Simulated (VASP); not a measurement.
Input for VASP

### POSCAR
```
CoP
1
    3.7305440000     0.0000000000     0.0000000000
   -1.8652720000     3.2307460000     0.0000000000
    0.0000000000     0.0000000000     6.1097700000
Co P
2 2
Direct
  0.6666670000   0.3333330000   0.0000000000
  0.3333330000   0.6666670000   0.5000000000
  0.6666670000   0.3333330000   0.6252000000
  0.3333330000   0.6666670000   0.1252000000
```

KPOINTS:
```
Automatic mesh
0
Gamma
5 5 3
0 0 0
```

**INCAR**
```
SYSTEM = CoP
PREC = Accurate
ENCUT = 400
EDIFF = 1E-6
NELM = 100
ALGO = Normal
LREAL = .FALSE.
LASPH = .TRUE.
ISMEAR = 0
SIGMA = 0.05
LMAXMIX = 4
ISPIN = 2
MAGMOM = 3.0 3.0 0.0 0.0
LORBIT = 10
LWAVE = .FALSE.
LCHARG = .FALSE.
ISIF = 2
METAGGA = R2SCAN
LEPSILON = .TRUE.
```

POTCAR, in this order: Co P (PBE.64 set). Program: vasp_std.

Question: What happens when VASP runs on this input?

Answer: There is a fault: LEPSILON was set with a meta-GGA. VASP stops with an error: You have switched on METAGGA and linear-response routines. This combination is currently not supported. If you have selected LEPSILON=.TRUE., you can try using LCALCEPS=.TRUE. instead. In all other cases, VASP will stop. SOOO sorry... ----> I REFUSE TO CONTINUE WITH THIS SICK JOB ... BYE!!! <----

standard output:
```
 POSCAR found type information on POSCAR CoP
 POSCAR found :  2 types and       4 ions
 Reading from existing POTCAR
 Reading from existing POTCAR

 -----------------------------------------------------------------------------
|                                                                             |
|               ----> ADVICE to this user running VASP <----                  |
|                                                                             |
|     You enforced a specific xc type in the INCAR file but a different       |
|     type was found in the POTCAR file.                                      |
|     I HOPE YOU KNOW WHAT YOU ARE DOING!                                     |
|                                                                             |
 -----------------------------------------------------------------------------

 LDA part: xc-table for (None), standard interpolation
 POSCAR, INCAR and KPOINTS ok, starting setup
 WAVECAR not read
 entering main loop
       N       E                     dE             d eps       ncg     rms          rms(c)
DAV:   1     0.127855704090E+03    0.12786E+03   -0.10767E+04   840   0.115E+03
DAV:   2    -0.411247164229E+02   -0.16898E+03   -0.16074E+03   840   0.267E+02
DAV:   3    -0.538294125168E+02   -0.12705E+02   -0.12255E+02  1000   0.848E+01
DAV:   4    -0.542300709559E+02   -0.40066E+00   -0.39935E+00  1002   0.156E+01
DAV:   5    -0.542454284595E+02   -0.15358E-01   -0.15351E-01  1172   0.291E+00    0.247E+01
DAV:   6    -0.651333652862E+02   -0.10888E+02   -0.13229E+02   973   0.208E+02    0.582E+01
DAV:   7    -0.436312453207E+02    0.21502E+02   -0.40510E+01   955   0.113E+02    0.155E+01
DAV:   8    -0.433743466962E+02    0.25690E+00   -0.80296E+00  1171   0.375E+01    0.433E+00
DAV:   9    -0.437867359575E+02   -0.41239E+00   -0.13825E+00  1186   0.942E+00    0.254E+00
DAV:  10    -0.438372890945E+02   -0.50553E-01   -0.67266E-02  1043   0.224E+00    0.942E-01
DAV:  11    -0.438592022112E+02   -0.21913E-01   -0.50598E-02  1220   0.318E+00    0.635E-01
DAV:  12    -0.438654412910E+02   -0.62391E-02   -0.83909E-03  1102   0.107E+00    0.330E-01
DAV:  13    -0.438663961526E+02   -0.95486E-03   -0.26259E-03  1264   0.509E-01    0.192E-01
DAV:  14    -0.438664171915E+02   -0.21039E-04   -0.89783E-04  1320   0.267E-01    0.840E-02
DAV:  15    -0.438664571553E+02   -0.39964E-04   -0.35717E-04  1300   0.167E-01    0.361E-02
DAV:  16    -0.438664882954E+02   -0.31140E-04   -0.94981E-05  1261   0.832E-02    0.203E-02
DAV:  17    -0.438665058005E+02   -0.17505E-04   -0.64461E-05  1271   0.643E-02    0.120E-02
DAV:  18    -0.438665123603E+02   -0.65598E-05   -0.32908E-05  1039   0.460E-02    0.805E-03
DAV:  19    -0.438665142697E+02   -0.19094E-05   -0.14975E-05   784   0.318E-02    0.629E-03
DAV:  20    -0.438665149693E+02   -0.69961E-06   -0.93220E-06   774   0.242E-02
   1 F= -.43866515E+02 E0= -.43864877E+02  d E =-.327534E-02  mag=     2.0214

 -----------------------------------------------------------------------------
|                                                                             |
|     EEEEEEE  RRRRRR   RRRRRR   OOOOOOO  RRRRRR      ###     ###     ###     |
|     E        R     R  R     R  O     O  R     R     ###     ###     ###     |
|     E        R     R  R     R  O     O  R     R     ###     ###     ###     |
|     EEEEE    RRRRRR   RRRRRR   O     O  RRRRRR       #       #       #      |
|     E        R   R    R   R    O     O  R   R                               |
|     E        R    R   R    R   O     O  R    R      ###     ###     ###     |
|     EEEEEEE  R     R  R     R  OOOOOOO  R     R     ###     ###     ###     |
|                                                                             |
|     You have switched on METAGGA and linear-response routines. This         |
|     combination is currently not supported. If you have selected            |
|     LEPSILON=.TRUE., you can try using LCALCEPS=.TRUE. instead. In all      |
|     other cases, VASP will stop. SOOO sorry...                              |
|                                                                             |
|       ---->  I REFUSE TO CONTINUE WITH THIS SICK JOB ... BYE!!! <----       |
|                                                                             |
 -----------------------------------------------------------------------------
```

For an insulator, the mend is a GGA with LEPSILON, or finite fields (LCALCEPS) with the meta-GGA. This cell is a metal in PBE, so neither would give a meaningful static dielectric constant here, and LEPSILON should be dropped. The plain static run on this cell (PBE GGA, plane waves, VASP's PBE PAW potentials (set 64)) converges, and its OSZICAR ends with
```
   1 F= -.24726690E+02 E0= -.24724352E+02  d E =-.467492E-02  mag=     0.0005
```

The structure was generated: CoP was put into the wurtzite type (P6_3mc), which need not be its known phase. The cell was not relaxed at this level.
